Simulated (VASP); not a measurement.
# Y18Mg in VASP: single point with PBE+D3(BJ)

Aim: the single point of Y18Mg with PBE+D3(BJ).

Program: VASP 6.6.1. These are calculated values, not measurements. Logs are shortened: lines on timing, memory, paths and dates and some standing lists are left out, and cuts for length are marked.

## 1. The cell of the first run

The cell holds a slab with vacuum, 19 atoms: a = 7.300 Å, b = 10.950 Å, c = 16.734 Å, α = 90.00°, β = 90.00°, γ = 60.00°.

## 2. Single point, PBE+D3(BJ)

INCAR reads:

```
SYSTEM = Y18Mg
  PREC = Accurate
  ENCUT = 520
  EDIFF = 1E-6
  ISMEAR = -1
  SIGMA = 0.15
  LREAL = Auto
  LASPH = .True.
  NELM = 80
  ALGO = Normal
  ISIF = 2
  LWAVE = .False.
  LCHARG = .False.
  GGA = PE
  IVDW = 12
  NBANDS = 115
```

KPOINTS reads:

```
regular mesh
0
Gamma
  3 2 1
  0 0 0
```

POSCAR reads:

```
Y18Mg
1.0
    7.3000000000      0.0000000000      0.0000000000
    5.4750000000      9.4829780000      0.0000000000
    0.0000000000      0.0000000000     16.7341500000
Y Mg
18 1
Direct
    0.0000000000      0.0000000000      0.0597579799
    0.5000000000      0.0000000000      0.0597579799
    0.0000000527      0.3333332630      0.0597579799
    0.5000000527      0.3333332630      0.0597579799
   -0.0000000527      0.6666667370      0.0597579799
    0.4999999473      0.6666667370      0.0597579799
   -0.1686367481      0.2244734724      0.2270354933
    0.3335680784      0.2222891374      0.2281814135
   -0.1662652409      0.5553662573      0.2229411712
    0.3349207998      0.5529782944      0.2231548062
   -0.1681993524      0.8919120133      0.2249671480
    0.3301353361      0.8923022915      0.2249674468
   -0.0022693168      0.0026993630      0.3923564687
    0.5073038423     -0.0090217440      0.3960307515
   -0.0083720021      0.3437482403      0.3949666998
    0.4971637654      0.3380453904      0.3960028445
   -0.0006982209      0.6676191804      0.3839587909
    0.4986735395      0.6681306231      0.3835438908
    0.7778742693      0.6275104719      0.5372735992
```

Potentials or basis: VASP PAW PBE potentials, release 64 (Y_sv, Mg).

The run is started by

```bash
$ cat potpaw_PBE.64/Y_sv/POTCAR potpaw_PBE.64/Mg/POTCAR > POTCAR
$ mpirun -np 1 vasp_std > vasp.out
```

OUTCAR:

```text
SYSTEM = Y18Mg
   PREC = Accurate
   ENCUT = 520
   EDIFF = 1E-6
   ISMEAR = -1
   LREAL = Auto
   LASPH = .True.
   NELM = 80
   ISIF = 2
   GGA = PE
   IVDW = 12
 IVDW          = 12

 ion  position               nearest neighbor table
   1  0.000  0.000  0.060-  12 3.46  11 3.46   7 3.52   5 3.65   3 3.65   6 3.65   4 3.65   2 3.65
                             2 3.65
   2  0.500  0.000  0.060-  12 3.47  11 3.47   8 3.52   6 3.65   4 3.65   3 3.65   5 3.65   1 3.65
                             1 3.65
   3  0.000  0.333  0.060-   9 3.45   7 3.50   8 3.52   1 3.65   2 3.65   4 3.65   4 3.65   6 3.65
                             5 3.65
   4  0.500  0.333  0.060-  10 3.44   7 3.50   8 3.52   2 3.65   1 3.65   3 3.65   3 3.65   5 3.65
                             6 3.65
   5  1.000  0.667  0.060-   9 3.45  10 3.46  11 3.49   1 3.65   2 3.65   6 3.65   6 3.65   4 3.65
                             3 3.65
   6  0.500  0.667  0.060-   9 3.45  10 3.46  12 3.50   2 3.65   1 3.65   5 3.65   5 3.65   3 3.65
                             4 3.65
   7  0.831  0.224  0.227-  13 3.48   4 3.50   3 3.50   1 3.52  16 3.53  15 3.54  10 3.61   9 3.63
                            12 3.64  11 3.64   8 3.65   8 3.65
   8  0.334  0.222  0.228-   4 3.52   2 3.52   3 3.52  16 3.53  15 3.53  14 3.56  12 3.63  10 3.63
                            11 3.63   7 3.65   9 3.65   7 3.65
   9  0.834  0.555  0.223-  18 3.42  17 3.42   3 3.45   5 3.45   6 3.45  15 3.51   7 3.63  10 3.65
[... 4 lines left out ...]
                             7 3.64  12 3.66   9 3.68  10 3.69
  12  0.330  0.892  0.225-  18 3.40   1 3.46   2 3.47   6 3.50  13 3.50  14 3.53   8 3.63   7 3.64
                            11 3.64  11 3.66   9 3.68  10 3.70
  13  0.998  0.003  0.392-   7 3.48  11 3.50  12 3.50  14 3.65  14 3.66  18 3.66  16 3.66  17 3.67
                            15 3.71
  14  0.507  0.991  0.396-  11 3.52  12 3.53   8 3.56  17 3.57  18 3.57  13 3.65  13 3.66  16 3.76
                            15 3.81
  15  0.992  0.344  0.395-   9 3.51   8 3.53   7 3.54  17 3.58  18 3.58  19 3.59  16 3.64  16 3.66
                            13 3.71  14 3.81
  16  0.497  0.338  0.396-   8 3.53   7 3.53  10 3.54  18 3.63  17 3.63  15 3.64  15 3.66  13 3.66
                            14 3.76
  17  0.999  0.668  0.384-  19 3.18  11 3.41   9 3.42  10 3.43  14 3.57  15 3.58  16 3.63  18 3.65
                            18 3.65  13 3.67
  18  0.499  0.668  0.384-  19 3.17  12 3.40   9 3.42  10 3.42  14 3.57  15 3.58  16 3.63  17 3.65
                            17 3.65  13 3.66
  19  0.778  0.628  0.537-  18 3.17  17 3.18  15 3.59

  LATTYP: Found a simple monoclinic cell.
 ALAT       =     7.3000000000
 B/A-ratio  =     2.2923493151
 C/A-ratio  =     1.3228756325
 COS(beta)  =    -0.1889822398

  Lattice vectors:

 A1 = (   7.3000000000,   0.0000000000,   0.0000000000)
 A2 = (   0.0000000000,   0.0000000000, -16.7341500000)
 A3 = (  -1.8250000000,   9.4829780000,   0.0000000000)

Analysis of symmetry for initial positions (statically):
=====================================================================
[... 171 lines left out ...]
   ISMEAR =    -1;   SIGMA  =   0.15  broadening in eV -4-tet -1-fermi 0-gaus
   EFERMI_NEDOS =   21; number of points for ismear=-14 and -15
   IALGO  =     38    algorithm
   IMIX   =      4    mixing-type and parameters
     AMIX     =   0.40;   BMIX     =  1.00
     AMIX_MAG =   1.60;   BMIX_MAG =  1.00
  volume/ion in A,a.u.               =      60.97       411.45
  Fermi-wavevector in a.u.,A,eV,Ry     =   0.911579  1.722635 11.306124  0.830977
  Thomas-Fermi vector in A             =   2.035875
   LORBIT       =      0    0 simple, 1 ext, 2 COOP (PROOUT), +10 PAW based schemes
   GGA     = PE    functional components
   LHFCALC =     F    Hartree Fock is set to
   AEXX    =    0.0000 exact exchange contribution
   IVDW    =    12    specifies the selected vdW correction
   LEPSILON=     F    determine dielectric tensor
   LRPA    =     F    only Hartree local field effects (RPA)
 non-spin polarized calculation
  energy-cutoff  :      520.00
  volume of cell :     1158.43
 maximum number of plane-waves:     31196
 NGX is ok and might be reduce to    54
   NGX = 27   NGY = 41   NGZ = 63

 number of electron     200.0000001 magnetization

 Free energy of the ion-electron system (eV)
  ---------------------------------------------------
  ext. energy  EPLUGINS =         0.00000000
  ---------------------------------------------------
  free energy    TOTEN  =      -110.06978283 eV

  energy without entropy =     -107.32364062  energy(sigma->0) =     -108.69671173

 E-fermi :   0.1748     XC(G=0):  -6.0380

 val. band max:        0.1208538644   @ k =   0.3333   0.5000   0.0000
 cond. band min:       0.1855325308   @ k =   0.0000   0.5000   0.0000
 fundamental gap:      0.0646786665
 Fermi energy:         0.1748203834

 k-point     1 :       0.0000    0.0000    0.0000
  band No.  band energies     occupation
      1     -43.0173      2.00000
      2     -42.9917      2.00000
      3     -42.9595      2.00000
      4     -42.9367      2.00000
      5     -42.9135      2.00000
      6     -42.9107      2.00000
[... 449 lines left out ...]
    111       0.5578      0.14440
    112       0.6096      0.10444
 [bands above 112 left out]

------------------------ aborting loop because EDIFF is reached ----------------------------------------

 Edisp (eV)   -4.45567

 E8    (eV) :    -2.4093

  FORCE on cell =-STRESS in cart. coord.  units (eV):
  Direction    XX          YY          ZZ          XY          YZ          ZX
  --------------------------------------------------------------------------------------
  -------------------------------------------------------------------------------------
  Total      -9.90462   -10.89069    -0.68958    -0.01453    -0.33888     0.00093
  in kB     -13.69863   -15.06242    -0.95373    -0.02009    -0.46869     0.00128
  external pressure =       -9.90 kB  Pullay stress =        0.00 kB

 VOLUME and BASIS-vectors are now :
 -----------------------------------------------------------------------------
  energy-cutoff  :      520.00
  volume of cell :     1158.43
      direct lattice vectors                 reciprocal lattice vectors
     7.300000000  0.000000000  0.000000000     0.136986301 -0.079089079  0.000000000
     5.475000000  9.482978000  0.000000000     0.000000000  0.105452106  0.000000000
     0.000000000  0.000000000 16.734150000     0.000000000  0.000000000  0.059758040

 POSITION                                       TOTAL-FORCE (eV/Angst)
 -----------------------------------------------------------------------------------
      0.00000      0.00000      1.00000         0.000607      0.045878      0.021186
      3.65000      0.00000      1.00000         0.000043      0.029547      0.020974
      1.82500      3.16099      1.00000         0.013408     -0.035861      0.027919
      5.47500      3.16099      1.00000        -0.013086     -0.036187      0.032159
     10.95000      6.32199      1.00000         0.002520      0.019261     -0.031875
      7.30000      6.32199      1.00000        -0.003214      0.016569     -0.023839
[... 11 lines left out ...]
      7.29833      6.33587      6.41828         0.001788      0.000290      0.000925
      9.11410      5.95067      8.99082        -0.000181     -0.047920     -0.010626
 -----------------------------------------------------------------------------------
    total drift:                               -0.002683     -0.001543     -0.000915

  FREE ENERGIE OF THE ION-ELECTRON SYSTEM (eV)
  ---------------------------------------------------
  free  energy   TOTEN  =      -114.5254526801 eV

  energy  without entropy=     -111.7793104735  energy(sigma->0) =     -113.15238158
```

OSZICAR:

```text
N       E                     dE             d eps       ncg     rms          rms(c)
DAV:   1     0.134441901359E+04    0.13444E+04   -0.94756E+04  1024   0.151E+03
DAV:   2     0.572785537650E+02   -0.12871E+04   -0.12562E+04   992   0.407E+02
DAV:   3    -0.901698636404E+02   -0.14745E+03   -0.14347E+03  1442   0.768E+01
DAV:   4    -0.119884822871E+03   -0.29715E+02   -0.29233E+02  1680   0.308E+01
[... 48 lines left out ...]
DAV:  53    -0.110069778320E+03   -0.14293E-05   -0.14252E-05   487   0.484E-05    0.294E-03
DAV:  54    -0.110069779615E+03   -0.12944E-05   -0.12903E-05   487   0.381E-05    0.301E-03
DAV:  55    -0.110069780793E+03   -0.11780E-05   -0.11740E-05   487   0.375E-05    0.307E-03
DAV:  56    -0.110069781859E+03   -0.10667E-05   -0.10627E-05   487   0.409E-05    0.311E-03
DAV:  57    -0.110069782829E+03   -0.96946E-06   -0.96551E-06   487   0.361E-05
   1 F= -.11452545E+03 E0= -.11315238E+03  d E =-.274614E+01
```

Wall time 84 min (1 thread of Intel Xeon 8259CL, shared host); peak memory 1.2 GiB.

What came out:

| Property | Result |
| --- | --- |
| Free energy | -114.5255 eV |
| Largest force | 0.051 eV/Å |
| Band gap on the k mesh | zero (bands 100 and 101 overlap by 0.16 eV) |
| Dispersion energy per atom | -0.235 eV |

Forces on the atoms (eV/Å):
```
Y    0.001  0.046  0.021
Y    0.000  0.030  0.021
Y    0.013 -0.036  0.028
Y   -0.013 -0.036  0.032
Y    0.003  0.019 -0.032
Y   -0.003  0.017 -0.024
Y   -0.001  0.001 -0.001
Y    0.001  0.000 -0.001
Y    0.001  0.001 -0.001
Y   -0.001  0.000  0.000
Y    0.000  0.000  0.001
Y    0.000  0.001  0.000
Y   -0.002  0.001 -0.010
Y    0.001  0.000 -0.006
Y    0.000  0.001 -0.008
Y    0.000  0.002 -0.006
Y   -0.001  0.001 -0.005
Y    0.002  0.000  0.001
Mg   0.000 -0.048 -0.011
```

Caveat: the highest band is partly filled, so the run has too few bands; there is no dipole correction, which matters where the two faces differ.

The gap in the log of VASP goes by the Fermi energy; the results here count the filled bands.